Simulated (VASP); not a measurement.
Calculation: PBE GGA, VASP's PBE PAW potentials (set 64) (plane waves; VASP 6.6.1).

A VASP calculation is set up with these files.

POSCAR:
```
Li(100) slab
3.4291020
  1.0000001434   0.0000000000   0.0000000000
  0.0000000000   1.0000001434   0.0000000000
  0.0000000000   0.0000000000   9.2979956023
Li
10
direct
  0.5000000000   0.0000000000   0.2568867973
  0.0000000000   0.5000000000   0.3129305529
  0.5000000000   0.0000000000   0.3652074540
  0.0000000000   0.5000000000   0.4193609269
  0.5000000000   0.0000000000   0.4734228812
  0.0000000000   0.5000000000   0.5265771188
  0.5000000000   0.0000000000   0.5806390731
  0.0000000000   0.5000000000   0.6347925460
  0.5000000000   0.0000000000   0.6870694471
  0.0000000000   0.5000000000   0.7431132027
```

**INCAR**
```
SYSTEM = Li(100) slab
PREC = Normal
ENCUT = 450
EDIFF = 1E-6
NELM = 100
ALGO = Normal
LREAL = .FALSE.
LASPH = .TRUE.
ISMEAR = 1
SIGMA = 0.1
GGA = PE
LWAVE = .FALSE.
LCHARG = .FALSE.
NELMIN = 4
LDIPOL = .TRUE.
IDIPOL = 3
DIPOL = 0.5 0.5 0.5
LVHAR = .TRUE.
LORBIT = 11
```

KPOINTS:
```
Automatic mesh
0
Gamma
8 8 1
0 0 0
```

POTCAR, in this order: Li_sv (PBE.64 set). Program: vasp_std. Read from the step before: WAVECAR.

The run wrote:

**OSZICAR**
```
       N       E                     dE             d eps       ncg     rms          rms(c)
DAV:   1    -0.184038737596E+02   -0.18404E+02   -0.49597E-04   866   0.750E-02    0.227E-02
DAV:   2    -0.184045437436E+02   -0.66998E-03   -0.57926E-03   816   0.204E-01    0.608E-02
DAV:   3    -0.184037619778E+02    0.78177E-03   -0.30034E-03   723   0.143E-01    0.445E-03
DAV:   4    -0.184037658361E+02   -0.38583E-05   -0.10811E-05   756   0.173E-02    0.175E-03
DAV:   5    -0.184037662058E+02   -0.36978E-06   -0.13618E-06   580   0.801E-03
   1 F= -.18403766E+02 E0= -.18401797E+02  d E =-.590813E-02
```

OUTCAR:
```
------------------------ aborting loop because EDIFF is reached ----------------------------------------
  FORCE on cell =-STRESS in cart. coord.  units (eV):
  Direction    XX          YY          ZZ          XY          YZ          ZX
  --------------------------------------------------------------------------------------
  Total       -2.1540395     -2.1540395     -1.4362600      0.0000000      0.0000000     -0.0000000
  in kB       -9.2052071     -9.2052071     -6.1378035      0.0000000      0.0000000     -0.0000000
  external PRESSURE =      -8.1827392 kB  Pullay stress =       0.0000000 kB
  volume of cell :      374.91
      direct lattice vectors                 reciprocal lattice vectors
     3.429102492  0.000000000  0.000000000     0.291621496  0.000000000  0.000000000
     0.000000000  3.429102492  0.000000000     0.000000000  0.291621496  0.000000000
     0.000000000  0.000000000 31.883775316     0.000000000  0.000000000  0.031363914
 POSITION                                       TOTAL-FORCE (eV/Angst)
 -----------------------------------------------------------------------------------
      1.71455      0.00000      8.19052         0.000000     -0.000000     -0.020692
      0.00000      1.71455      9.97741        -0.000000      0.000000     -0.008204
      1.71455      0.00000     11.64419        -0.000000     -0.000000      0.013110
      0.00000      1.71455     13.37081        -0.000000     -0.000000      0.001767
      1.71455      0.00000     15.09451        -0.000000     -0.000000      0.003448
      0.00000      1.71455     16.78927        -0.000000     -0.000000     -0.003448
      1.71455      0.00000     18.51297        -0.000000     -0.000000     -0.001767
      0.00000      1.71455     20.23958        -0.000000     -0.000000     -0.013110
      1.71455      0.00000     21.90637        -0.000000     -0.000000      0.008204
      0.00000      1.71455     23.69325        -0.000000     -0.000000      0.020692
 -----------------------------------------------------------------------------------
    total drift:                                0.000000      0.000000      0.000000
  FREE ENERGIE OF THE ION-ELECTRON SYSTEM (eV)
  ---------------------------------------------------
  free  energy   TOTEN  =       -18.4037662058 eV

  energy  without entropy=      -18.3978580731  energy(sigma->0) =      -18.40179683

 total charge

# of ion       s       p       d       tot
------------------------------------------
    1        2.029   0.026   0.000   2.055
    2        2.031   0.043   0.000   2.074
    3        2.032   0.041   0.000   2.073
    4        2.031   0.042   0.000   2.073
    5        2.032   0.042   0.000   2.073
    6        2.032   0.042   0.000   2.073
    7        2.031   0.042   0.000   2.073
    8        2.032   0.041   0.000   2.073
    9        2.031   0.043   0.000   2.074
   10        2.029   0.026   0.000   2.055
--------------------------------------------------
tot         20.310   0.386   0.000  20.696
```
(Selected blocks of OUTCAR.)

At this cut-off the stress carries a Pulay error, which pulls relaxed volumes low.

The cell is a thin slab with vacuum, built from Li (bcc): (100) face.
